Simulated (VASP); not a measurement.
Method: PBE GGA with D3 dispersion (Becke-Johnson damping), VASP's PBE PAW potentials (set 64) (plane waves; VASP).

The input files of a VASP run:

INCAR:
```
SYSTEM  =  MoS2 bilayer
PREC  =  Normal; ENCUT  =  400; LREAL  =  .FALSE.
LASPH  =  .TRUE.
EDIFF  =  1E-5; NELM  =  100; NELMIN  =  4
ALGO  =  Normal; LMAXMIX  =  4
ISMEAR  =  0; SIGMA  =  0.05
GGA  =  PE; IVDW  =  12
IBRION  =  2; NSW  =  50; ISIF  =  4
EDIFFG  =  -0.03
LWAVE  =  .TRUE.; LCHARG  =  .FALSE.
```

File POSCAR:
```
MoS2 bilayer
1
    3.1484776972     0.0000000000     0.0000000000
   -1.5742388486     2.7266613961     0.0000000000
    0.0000000000     0.0000000000    24.8650819173
Mo S
2 4
Direct
  0.6666670000   0.3333330000   0.3785710000
  0.3333330000   0.6666670000   0.6214290000
  0.3333330000   0.6666670000   0.4412280000
  0.3333330000   0.6666670000   0.3159130000
  0.6666670000   0.3333330000   0.6840870000
  0.6666670000   0.3333330000   0.5587720000
```

KPOINTS:
```
Automatic
0
G
 12 12 1
0 0 0
```

POTCAR, in this order: Mo_sv S (PBE.64 set). Program: vasp_std.

What VASP printed:

### OSZICAR
```
       N       E                     dE             d eps       ncg     rms          rms(c)
DAV:   1     0.385718783674E+03    0.38572E+03   -0.25640E+04  1522   0.118E+03
DAV:   2    -0.199338902994E+02   -0.40565E+03   -0.39794E+03  1536   0.316E+02
DAV:   3    -0.456541335734E+02   -0.25720E+02   -0.25503E+02  1449   0.734E+01
DAV:   4    -0.464681526603E+02   -0.81402E+00   -0.81117E+00  1568   0.128E+01
DAV:   5    -0.464937135065E+02   -0.25561E-01   -0.25551E-01  1461   0.212E+00    0.355E+01
DAV:   6    -0.443180535155E+02    0.21757E+01   -0.21961E+01  1300   0.249E+01    0.134E+01
DAV:   7    -0.439846030500E+02    0.33345E+00   -0.10103E+01  1325   0.162E+01    0.851E+00
DAV:   8    -0.435985540607E+02    0.38605E+00   -0.17995E+00  1594   0.739E+00    0.295E+00
DAV:   9    -0.436134458180E+02   -0.14892E-01   -0.19553E-01  1685   0.210E+00    0.150E+00
DAV:  10    -0.435996055796E+02    0.13840E-01   -0.85859E-02  1451   0.161E+00    0.332E-01
DAV:  11    -0.435992142636E+02    0.39132E-03   -0.37542E-03  1493   0.338E-01    0.175E-01
DAV:  12    -0.435990243818E+02    0.18988E-03   -0.37274E-04  1428   0.903E-02    0.101E-01
DAV:  13    -0.435988971790E+02    0.12720E-03   -0.79903E-04  1477   0.134E-01    0.346E-02
DAV:  14    -0.435989422172E+02   -0.45038E-04   -0.60509E-05  1305   0.452E-02    0.133E-02
DAV:  15    -0.435990132087E+02   -0.70991E-04   -0.34386E-05  1237   0.199E-02    0.128E-02
DAV:  16    -0.435990702731E+02   -0.57064E-04   -0.77063E-06  1008   0.107E-02    0.774E-03
DAV:  17    -0.435991124721E+02   -0.42199E-04   -0.30411E-06  1005   0.661E-03    0.588E-03
DAV:  18    -0.435991343810E+02   -0.21909E-04   -0.59407E-06   994   0.689E-03    0.334E-03
DAV:  19    -0.435991554139E+02   -0.21033E-04   -0.18251E-06   956   0.491E-03    0.250E-03
DAV:  20    -0.435991701315E+02   -0.14718E-04   -0.55995E-07   869   0.300E-03    0.297E-03
DAV:  21    -0.435991825264E+02   -0.12395E-04   -0.51149E-07   855   0.202E-03    0.137E-03
DAV:  22    -0.435991902108E+02   -0.76843E-05   -0.54590E-07   855   0.174E-03
   1 F= -.45865308E+02 E0= -.45865308E+02  d E =-.458653E+02
       N       E                     dE             d eps       ncg     rms          rms(c)
DAV:   1    -0.436059074487E+02   -0.67249E-02   -0.47810E-01  1178   0.435E+00    0.680E-01
DAV:   2    -0.436027116298E+02    0.31958E-02   -0.46146E-02  1435   0.104E+00    0.377E-01
DAV:   3    -0.436016369675E+02    0.10747E-02   -0.12329E-02  1464   0.603E-01    0.326E-01
DAV:   4    -0.436011141848E+02    0.52278E-03   -0.11492E-03  1450   0.185E-01    0.189E-01
DAV:   5    -0.436009301110E+02    0.18407E-03   -0.97862E-04  1421   0.149E-01    0.486E-02
DAV:   6    -0.436009279534E+02    0.21575E-05   -0.73621E-05  1289   0.471E-02
   2 F= -.45867384E+02 E0= -.45867384E+02  d E =-.207594E-02
       N       E                     dE             d eps       ncg     rms          rms(c)
DAV:   1    -0.436020719272E+02   -0.11418E-02   -0.48780E-02  1185   0.139E+00    0.229E-01
DAV:   2    -0.436017757556E+02    0.29617E-03   -0.46716E-03  1428   0.336E-01    0.121E-01
DAV:   3    -0.436016904851E+02    0.85270E-04   -0.13350E-03  1420   0.199E-01    0.106E-01
DAV:   4    -0.436016442685E+02    0.46217E-04   -0.12560E-04  1440   0.614E-02    0.592E-02
DAV:   5    -0.436016392634E+02    0.50051E-05   -0.92392E-05  1320   0.469E-02
   3 F= -.45867989E+02 E0= -.45867989E+02  d E =-.268138E-02
```

### OUTCAR
```
------------------------ aborting loop because EDIFF is reached ----------------------------------------
 Edisp (eV)   -2.26635
  FORCE on cell =-STRESS in cart. coord.  units (eV):
  Direction    XX          YY          ZZ          XY          YZ          ZX
  --------------------------------------------------------------------------------------
  Total       0.18060     0.18060    -0.04051     0.00000    -0.00000     0.00000
  in kB       1.35550     1.35550    -0.30405     0.00000    -0.00000     0.00000
  external pressure =        0.80 kB  Pullay stress =        0.00 kB
  volume of cell :      213.46
      direct lattice vectors                 reciprocal lattice vectors
     3.145286652  0.000000000  0.000000000     0.317936045  0.183560480 -0.000000000
    -1.572643326  2.723897869  0.000000000     0.000000000  0.367120960  0.000000000
     0.000000000  0.000000000 24.915561170     0.000000000  0.000000000  0.040135560
 POSITION                                       TOTAL-FORCE (eV/Angst)
 -----------------------------------------------------------------------------------
      1.57264      0.90797      9.43308        -0.000000      0.000000     -0.016774
     -0.00000      1.81593     15.48248         0.000000     -0.000000      0.016774
     -0.00000      1.81593     10.99882         0.000000     -0.000000      0.028371
     -0.00000      1.81593      7.86480        -0.000000     -0.000000     -0.020118
      1.57264      0.90797     17.05076         0.000000      0.000000      0.020118
      1.57264      0.90797     13.91674        -0.000000      0.000000     -0.028371
 -----------------------------------------------------------------------------------
    total drift:                                0.000000      0.000000      0.000000
  FREE ENERGIE OF THE ION-ELECTRON SYSTEM (eV)
  ---------------------------------------------------
  free  energy   TOTEN  =       -45.8679894523 eV

  energy  without entropy=      -45.8679894523  energy(sigma->0) =      -45.86798945

 reached required accuracy - stopping structural energy minimisation
```
(Selected blocks of OUTCAR.)

**CONTCAR**
```
MoS2 bilayer
   1.00000000000000
     3.1452866522141951    0.0000000000000000    0.0000000000000000
    -1.5726433261070976    2.7238978693612275    0.0000000000000000
     0.0000000000000000    0.0000000000000000   24.9155611695928592
  Mo              S
     2     4
Direct
     0.6666669999999968    0.3333330000000032    0.3786018106215548
     0.3333330000000032    0.6666669999999968    0.6213981893784452
     0.3333330000000032    0.6666669999999968    0.4414438202886192
     0.3333330000000032    0.6666669999999968    0.3156583507377365
     0.6666669999999968    0.3333330000000032    0.6843416492622635
     0.6666669999999968    0.3333330000000032    0.5585561797113808
```

The cell is a sheet with vacuum, built from MoS2 (2H layered).
